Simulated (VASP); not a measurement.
Given:

```
CrO2
1.0
    4.45152     0.00000     0.00000
    0.00000     4.45152     0.00000
    0.00000     0.00000     2.94186
Cr O
2 4
Direct
  0.00000   0.00000   0.50000
  0.50000   0.50000   0.00000
  0.19726   0.19726   0.00000
  0.80274   0.80274   0.00000
  0.30274   0.69726   0.50000
  0.69726   0.30274   0.50000
```

Computed with PBE GGA, VASP's PBE PAW potentials (set 64) (plane waves; VASP). Settings: 400 eV cut-off, 5×5×7 Γ-centred mesh, Fermi-Dirac smearing of 0.10 eV, potentials Cr_pv O.

At this cut-off the stress carries a Pulay error, which pulls relaxed volumes low. Energy and stress use the plane-wave basis of the starting cell. The run has a spin-polarised start. Other spin orders were not tried in this run.

**Question.** The ions, cell shape and volume are relaxed. Predict the relaxed structure.

**Answer.** 
```
CrO2
1.0
    4.40605     0.00000     0.00000
    0.00000     4.40605     0.00000
    0.00000     0.00000     2.90686
Cr O
2 4
Cartesian
  0.00000   4.40605   1.45343
  2.20302   2.20302   0.00000
  0.86822   0.86822   0.00000
  3.53783   3.53783   0.00000
  1.33481   3.07124   1.45343
  3.07124   1.33481   1.45343
```
Space group P4_2/mnm (136), at a tolerance of 0.03 Å. The cell ends with 4.00 μB, on the sites 2.09 2.09 -0.07 -0.07 -0.07 -0.07 μB.

**Question.** How do energy and volume change from the first to the last step?

**Answer.** The energy (σ→0) changes by -9.5 meV/atom and the volume by -3.2 %, in 5 ionic steps.

```
step  E(σ→0) (eV)  max force (eV/Å)  pressure (GPa)  volume (Å³)
----  -----------  ----------------  --------------  -----------
1        -50.4229             0.117           -9.42        58.30
2        -50.3270             0.301           17.45        53.61
3        -50.4795             0.016           -0.19        56.48
4        -50.4795             0.019            0.02        56.44
5        -50.4796             0.003            0.07        56.43
```

The structure comes from a computed database's CrO2 entry (P4_2/mnm); how it stands against other phases isn't given here. This run relaxes it. Symmetry was kept, so distortions that lower it aren't found. The k-mesh is coarse (spacing up to 0.31 per Å, 2π included), so the numbers may not be converged in it. The run is one of a series of settings (EDIFFG = -0.01, IBRION = 2, ISIF = 3, NSW = 50 against the base run), some of them coarse on purpose.
